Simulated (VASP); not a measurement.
Calculation: PBEsol GGA, VASP's PBE PAW potentials (set 64) (plane waves; VASP).

Gaps are without spin-orbit coupling.

Task: Order these relaxed crystals by band gap, smallest first: TlF, Pbcm (57); PbTe, Fm-3m (225); NaCl, Fm-3m (225); PbS, Fm-3m (225).

Result: PbS, Fm-3m (225) (0.19 eV), PbTe, Fm-3m (225) (0.65 eV), TlF, Pbcm (57) (2.77 eV), NaCl, Fm-3m (225) (5.03 eV)
